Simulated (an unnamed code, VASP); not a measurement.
## TiRe (Re-Ti-Ti-Re stack, (111) layers) in two plane-wave programs

One calculation is typed for both programs; each brings its own data sets. How far apart do they land? The cell is taken from a series of runs on this material, whose earlier steps may have relaxed, scaled, displaced or heated it; both programs get it as it stands.

Program: the unnamed code. Level of theory: plane waves, with VASP 6.6.1 beside it; PBEsol. Results are calculated unless marked as measured.

**1. Set-up**

The cell holds 4 atoms: 2 Re and 2 Ti. Cell: a = 2.685 Å, b = 2.685 Å, c = 38.118 Å, α = 90.0°, β = 90.0°, γ = 120.0°. It derives from TiRe. Vacuum lies along c.

**2. VASP: zone-centre phonons, PBEsol**

Second derivatives magnify differences that forces hide, and they need a tight electronic threshold.

Lines of VASP's logs that name or quote its potential files are left out.

INCAR

```
SYSTEM = TiRe
PREC = Accurate
ENCUT = 600
EDIFF = 1E-08
NELM = 120
ISMEAR = 1
SIGMA = 0.2
LREAL = .FALSE.
ALGO = Normal
GGA = PS
NBANDS = 25
LASPH = .TRUE.
LORBIT = 11
LWAVE = .FALSE.
LCHARG = .FALSE.
ISIF = 2
IBRION = 8
GGA_COMPAT = .FALSE.
NELMDL = -8
KPAR = 2
```

POSCAR

```
TiRe
1.0
    2.6847843089      0.0000026518      0.0000000000
   -1.3423944510      2.3250900893      0.0000000000
    0.0000000000      0.0000000000     38.1180212893
Re Ti
2 2
Direct
    0.0000000000      0.0000000000      0.1453040830
    0.0000000000      0.0000000000      0.3310850208
    0.3333333333      0.6666666667      0.2070963798
    0.6666666667      0.3333333333      0.2692927240
```

KPOINTS

```
Automatic mesh
0
Gamma
8 8 1
0 0 0
```

PAW data sets: Re and Ti_sv (PBE family, release 64).

On the command line:

```
mpirun -np 2 vasp_std
```

Numbers of over 12 decimals in the logs are rounded to 6 here.

Log:

```text
[banner, memory and clock lines left out]
running    2 mpi-ranks, on    1 nodes
 distrk:  each k-point on    1 cores,    2 groups
 distr:  one band on    1 cores,    1 groups

 POSCAR found type information on POSCAR ReTi
 POSCAR found :  2 types and       4 ions
|                                                                             |
|               ----> ADVICE to this user running VASP <----                  |
|                                                                             |
|     You enforced a specific xc type in the INCAR file but a different       |
|     [... a line on the potential file left out ...]
|     I HOPE YOU KNOW WHAT YOU ARE DOING!                                     |
|                                                                             |

 LDA part: xc-table for (Slater+PW92), standard interpolation
 POSCAR, INCAR and KPOINTS ok, starting setup
 FFT: planning ... GRIDC
 FFT: planning ... GRID_SOFT
 FFT: planning ... GRID
 WAVECAR not read
 entering main loop
       N       E                     dE             d eps       ncg     rms          rms(c)
DAV:   1     0.342066846405E+03    0.34207E+03   -0.19868E+04   892   0.152E+03
DAV:   2     0.506871960269E+01   -0.33700E+03   -0.32733E+03   838   0.575E+02
DAV:   3    -0.359506815023E+02   -0.41019E+02   -0.39972E+02   999   0.193E+02
DAV:   4    -0.428550128172E+02   -0.69043E+01   -0.67620E+01   872   0.475E+01
DAV:   5    -0.456094116446E+02   -0.27544E+01   -0.27448E+01   920   0.263E+01
DAV:   6    -0.458001322249E+02   -0.19072E+00   -0.19006E+00   888   0.824E+00
DAV:   7    -0.458286384487E+02   -0.28506E-01   -0.28463E-01   936   0.351E+00
DAV:   8    -0.458303576573E+02   -0.17192E-02   -0.17148E-02   904   0.734E-01    0.396E+01
DAV:   9    -0.553561553287E+02   -0.95258E+01   -0.10944E+02   832   0.104E+02    0.203E+01
DAV:  10    -0.103418205851E+03   -0.48062E+02   -0.78042E+02   853   0.128E+02    0.515E+01
DAV:  11    -0.386574746436E+02    0.64761E+02   -0.33058E+02   880   0.101E+02    0.138E+01
DAV:  12    -0.408197657213E+02   -0.21623E+01   -0.59933E+01   920   0.454E+01    0.661E+00
DAV:  13    -0.410115408724E+02   -0.19178E+00   -0.52413E+00   840   0.135E+01    0.528E+00
DAV:  14    -0.410376366206E+02   -0.26096E-01   -0.99492E-01   944   0.504E+00    0.432E+00
[...]
DAV:  31    -0.408618125980E+02   -0.50561E-06   -0.38587E-08   544   0.214E-03    0.474E-04
DAV:  32    -0.408618130369E+02   -0.43893E-06   -0.26493E-08   448   0.188E-03    0.308E-04
DAV:  33    -0.408618133268E+02   -0.28991E-06   -0.13885E-08   416   0.202E-03    0.422E-04
DAV:  34    -0.408618133718E+02   -0.44979E-07   -0.68571E-09   392   0.144E-03    0.138E-04
DAV:  35    -0.408618134716E+02   -0.99862E-07   -0.80582E-09   392   0.190E-03    0.419E-04
DAV:  36    -0.408618134872E+02   -0.15564E-07   -0.58154E-09   389   0.133E-03    0.160E-04
DAV:  37    -0.408618135098E+02   -0.22650E-07   -0.53487E-09   389   0.153E-03    0.275E-04
DAV:  38    -0.408618135158E+02   -0.59922E-08   -0.48760E-09   365   0.948E-04
   1 F= -.40861814E+02 E0= -.40867765E+02  d E =0.178543E-01
 Linear response reoptimize wavefunctions to high precision
DAV:   1    -0.408618135170E+02   -0.11523E-08   -0.58154E-09   472   0.119E-03
DAV:   2    -0.408618135171E+02   -0.10186E-09   -0.39834E-09   391   0.715E-04
DAV:   3    -0.408618135170E+02    0.58208E-10   -0.37465E-09   373   0.906E-04
[...]
RMM:   5    -0.141208965341E+00    0.19729E-04   -0.49995E-04  4533   0.851E-02    0.242E-02
RMM:   6    -0.141201281254E+00    0.76841E-05   -0.18694E-04  4463   0.545E-02    0.983E-03
RMM:   7    -0.141204361659E+00   -0.30804E-05   -0.12406E-04  4551   0.372E-02    0.847E-03
RMM:   8    -0.141206574549E+00   -0.22129E-05   -0.67112E-05  4466   0.294E-02    0.776E-03
RMM:   9    -0.141203150962E+00    0.34236E-05   -0.47515E-05  4501   0.246E-02    0.704E-03
RMM:  10    -0.141179433964E+00    0.23717E-04   -0.32093E-05  4437   0.253E-02    0.146E-03
RMM:  11    -0.141178905878E+00    0.52809E-06   -0.22920E-05  4553   0.169E-02    0.973E-04
RMM:  12    -0.141182770533E+00   -0.38647E-05   -0.16312E-05  4537   0.139E-02    0.470E-04
RMM:  13    -0.141184928581E+00   -0.21580E-05   -0.11721E-05  4564   0.115E-02    0.350E-04
RMM:  14    -0.141184964563E+00   -0.35981E-07   -0.89170E-06  4546   0.100E-02    0.293E-04
RMM:  15    -0.141184750527E+00    0.21404E-06   -0.65242E-06  4548   0.859E-03    0.118E-04
RMM:  16    -0.141184690482E+00    0.60046E-07   -0.51155E-06  4569   0.737E-03    0.158E-04
RMM:  17    -0.141184655976E+00    0.34506E-07   -0.38112E-06  4557   0.642E-03    0.111E-04
RMM:  18    -0.141185453386E+00   -0.79741E-06   -0.30079E-06  4529   0.573E-03    0.370E-04
RMM:  19    -0.141184728277E+00    0.72511E-06   -0.22268E-06  4518   0.512E-03    0.150E-04
RMM:  20    -0.141184725642E+00    0.26352E-08   -0.19385E-06  4560   0.435E-03    0.176E-04
RMM:  21    -0.141184731086E+00   -0.54439E-08   -0.14430E-06  4553   0.383E-03    0.169E-04
RMM:  22    -0.141184841753E+00   -0.11067E-06   -0.11440E-06  4536   0.339E-03    0.243E-04
RMM:  23    -0.141184831299E+00    0.10453E-07   -0.82029E-07  4549   0.301E-03    0.233E-04
RMM:  24    -0.141184864085E+00   -0.32786E-07   -0.91056E-07  4542   0.266E-03    0.267E-04
[...]
RMM:   2    -0.228728534015E+00   -0.75476E-01   -0.81795E-02  1285   0.152E+00    0.208E-01
RMM:   3    -0.231293419441E+00   -0.25649E-02   -0.88027E-03  1358   0.565E-01    0.306E-01
RMM:   4    -0.230635257299E+00    0.65816E-03   -0.22042E-03  1209   0.399E-01    0.213E-01
RMM:   5    -0.229841700586E+00    0.79356E-03   -0.21715E-03  1243   0.446E-01    0.229E-01
RMM:   6    -0.229133050739E+00    0.70865E-03   -0.10858E-03  1307   0.247E-01    0.148E-01
RMM:   7    -0.229062849000E+00    0.70202E-04   -0.54491E-04  1203   0.222E-01    0.958E-02
RMM:   8    -0.228965425184E+00    0.97424E-04   -0.26143E-04  1323   0.936E-02    0.369E-02
RMM:   9    -0.228882031171E+00    0.83394E-04   -0.16231E-04  1323   0.662E-02    0.741E-03
RMM:  10    -0.228877851497E+00    0.41797E-05   -0.88340E-05  1384   0.374E-02    0.530E-03
RMM:  11    -0.228871897176E+00    0.59543E-05   -0.55630E-05  1397   0.292E-02    0.426E-03
RMM:  12    -0.228856771218E+00    0.15126E-04   -0.36105E-05  1349   0.267E-02    0.285E-03
RMM:  13    -0.228866745758E+00   -0.99745E-05   -0.24627E-05  1371   0.225E-02    0.141E-03
RMM:  14    -0.228864348816E+00    0.23969E-05   -0.19658E-05  1405   0.176E-02    0.873E-04
RMM:  15    -0.228865067372E+00   -0.71856E-06   -0.13655E-05  1394   0.146E-02    0.113E-03
RMM:  16    -0.228865538667E+00   -0.47130E-06   -0.91930E-06  1373   0.125E-02    0.148E-03
RMM:  17    -0.228862880971E+00    0.26577E-05   -0.74151E-06  1360   0.114E-02    0.976E-04
RMM:  18    -0.228862597424E+00    0.28355E-06   -0.42850E-06  1368   0.956E-03    0.959E-04
RMM:  19    -0.228859960938E+00    0.26365E-05   -0.56969E-06  1360   0.885E-03    0.105E-03
RMM:  20    -0.228858841080E+00    0.11199E-05   -0.96094E-08  1363   0.752E-03    0.114E-03
 first order change of Fermi-energy   0.41734E+00
 force on displaced ion       1 direction 3 :  -0.000   0.000  -7.172
 Linear response progress:
  Degree of freedom:   3/  4
       N       E                     dE             d eps       ncg     rms          rms(c)
RMM:   1    -0.501626595699E+00   -0.50163E+00    0.36821E+01  1736   0.134E+02
RMM:   2    -0.480201427174E+00    0.21425E-01   -0.72761E-01  3655   0.737E+00    0.295E-01
RMM:   3    -0.477328573901E+00    0.28729E-02   -0.45163E-02  4089   0.200E+00    0.136E-01
RMM:   4    -0.477085152676E+00    0.24342E-03   -0.85307E-03  4506   0.674E-01    0.436E-02
RMM:   5    -0.477704123498E+00   -0.61897E-03   -0.23317E-03  4624   0.356E-01    0.792E-02
RMM:   6    -0.477677512295E+00    0.26611E-04   -0.15617E-03  4480   0.244E-01    0.192E-02
RMM:   7    -0.478313493354E+00   -0.63598E-03   -0.87446E-04  4602   0.197E-01    0.166E-02
RMM:   8    -0.478456093279E+00   -0.14260E-03   -0.67782E-04  4619   0.149E-01    0.820E-03
RMM:   9    -0.478580900763E+00   -0.12481E-03   -0.41571E-04  4753   0.120E-01    0.677E-03
RMM:  10    -0.478678605337E+00   -0.97705E-04   -0.32036E-04  4758   0.974E-02    0.471E-03
RMM:  11    -0.478830032161E+00   -0.15143E-03   -0.20502E-04  4834   0.822E-02    0.254E-03
RMM:  12    -0.478903393221E+00   -0.73361E-04   -0.17104E-04  4824   0.688E-02    0.224E-03
RMM:  13    -0.479041976948E+00   -0.13858E-03   -0.11671E-04  4830   0.601E-02    0.473E-04
RMM:  14    -0.479043447531E+00   -0.14706E-05   -0.10307E-04  4818   0.511E-02    0.114E-03
[...]
RMM:  18    -0.479131959488E+00   -0.68081E-05   -0.43494E-05  4843   0.307E-02    0.109E-03
RMM:  19    -0.479116627261E+00    0.15332E-04   -0.36199E-05  4810   0.277E-02    0.204E-03
RMM:  20    -0.479145184271E+00   -0.28557E-04   -0.30927E-05  4808   0.249E-02    0.150E-03
RMM:  21    -0.479153572294E+00   -0.83880E-05   -0.26154E-05  4846   0.223E-02    0.158E-03
RMM:  22    -0.479162511113E+00   -0.89388E-05   -0.22569E-05  4825   0.202E-02    0.153E-03
RMM:  23    -0.479153241951E+00    0.92692E-05   -0.21278E-05  4845   0.184E-02    0.206E-03
RMM:  24    -0.479164845923E+00   -0.11604E-04   -0.17849E-05  4843   0.168E-02    0.187E-03
RMM:  25    -0.479173653342E+00   -0.88074E-05   -0.18291E-05  4841   0.153E-02    0.180E-03
 first order change of Fermi-energy  -0.12883E-03
 force on displaced ion       3 direction 1 :  -0.783   0.000   0.010
 Linear response progress:
  Degree of freedom:   4/  4
       N       E                     dE             d eps       ncg     rms          rms(c)
RMM:   1    -0.887136133560E+00   -0.88714E+00    0.27776E+01   574   0.135E+02
RMM:   2    -0.860369830502E+00    0.26766E-01   -0.87506E-01  1145   0.807E+00    0.395E-01
RMM:   3    -0.891705958685E+00   -0.31336E-01   -0.12469E-01  1261   0.245E+00    0.813E-01
RMM:   4    -0.865592492374E+00    0.26113E-01   -0.20050E-02   989   0.133E+00    0.310E-01
RMM:   5    -0.866081833957E+00   -0.48934E-03   -0.89896E-03  1036   0.105E+00    0.377E-01
RMM:   6    -0.863775821520E+00    0.23060E-02   -0.48295E-03  1011   0.730E-01    0.123E-01
RMM:   7    -0.863980786350E+00   -0.20496E-03   -0.32342E-03  1219   0.462E-01    0.500E-02
RMM:   8    -0.864460130646E+00   -0.47934E-03   -0.22934E-03  1357   0.313E-01    0.261E-02
RMM:   9    -0.865030159587E+00   -0.57003E-03   -0.15541E-03  1327   0.260E-01    0.940E-03
RMM:  10    -0.865330114369E+00   -0.29995E-03   -0.12163E-03  1356   0.199E-01    0.839E-03
RMM:  11    -0.865712942113E+00   -0.38283E-03   -0.87198E-04  1362   0.169E-01    0.565E-03
RMM:  12    -0.865996368107E+00   -0.28343E-03   -0.68067E-04  1350   0.146E-01    0.357E-03
RMM:  13    -0.866154997874E+00   -0.15863E-03   -0.53335E-04  1334   0.127E-01    0.342E-03
RMM:  14    -0.866353182142E+00   -0.19818E-03   -0.41890E-04  1368   0.112E-01    0.136E-03
[...]
RMM:  22    -0.866777136325E+00   -0.58794E-05   -0.84574E-05  1377   0.440E-02    0.418E-03
RMM:  23    -0.866803464094E+00   -0.26328E-04   -0.76917E-05  1354   0.400E-02    0.425E-03
RMM:  24    -0.866811549348E+00   -0.80853E-05   -0.61677E-05  1408   0.362E-02    0.472E-03
RMM:  25    -0.866819719473E+00   -0.81701E-05   -0.54645E-05  1393   0.330E-02    0.513E-03
RMM:  26    -0.866831406840E+00   -0.11687E-04   -0.39232E-05  1382   0.302E-02    0.532E-03
RMM:  27    -0.866830930184E+00    0.47666E-06   -0.43935E-05  1358   0.276E-02    0.582E-03
RMM:  28    -0.866830146353E+00    0.78383E-06   -0.31594E-05  1400   0.252E-02    0.627E-03
RMM:  29    -0.866839977668E+00   -0.98313E-05   -0.26028E-05  1361   0.232E-02    0.636E-03
 first order change of Fermi-energy  -0.53702E+00
 force on displaced ion       3 direction 3 :   0.000  -0.000 -10.631
 Linear response finished
```

Hardware: 2 MPI ranks of Intel Xeon Platinum 8259CL at 2.50GHz (Skylake/Cascade Lake), shared host.

(Part 1 of 3 ends here.)

[Lines on the potential files, build, host, timing and source positions are cut from VASP's logs without a mark.]

[Logs are printed without paths, hosts, clocks, repeated set-up lines and the standing remarks that a program may print on its own settings, such as how far it seeks lower states.]

[Hosts, paths, dates, database ids (printed as entryN), source tags and the programs' standing remarks are cut or masked in the printed files.]

[VASP runs that did not converge can be left out without a line of their own.]
